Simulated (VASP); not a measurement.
A cell of AgAs (relaxed from the CsCl structure, space group Pm-3m) near equilibrium:

```xyz
2
Lattice="3.3387 0.0000 0.0000 0.0000 3.3387 0.0000 0.0000 0.0000 3.3387" Properties=species:S:1:pos:R:3 pbc="T T T"
Ag     0.0000     0.0000     0.0000
As     1.6694     1.6694     1.6694
```

Calculation: r2SCAN meta-GGA, VASP's PBE PAW potentials (set 64) (plane waves; VASP).

```
run               ΔE (meV/atom)   σxx   σyy   σzz  largest shear component, with its sign (GPa)  largest force (eV/Å)
----------------  -------------  ----  ----  ----  --------------------------------------------  --------------------
as it is                    0.0  0.26  0.26  0.26                                          0.00                 0.000
after one change            0.3  0.77  0.77  0.64                                          0.00                 0.000
```
Stress is in GPa, positive when the cell is compressed.

Which change was made?
A. biaxial strain of +3.0 % in the xz plane
B. uniaxial strain of -0.5 % along z
C. biaxial strain of +2.0 % in the xy plane
D. isotropic strain of -4.0 %

B, uniaxial strain of -0.5 % along z

The structure was generated: AgAs was put into the CsCl type (Pm-3m), which need not be its known phase. Squeezing it along z raises σxx and σyy more than σzz, the reverse of a stable cubic crystal: in this calculation the cubic cell is held by symmetry and unstable to a tetragonal distortion.
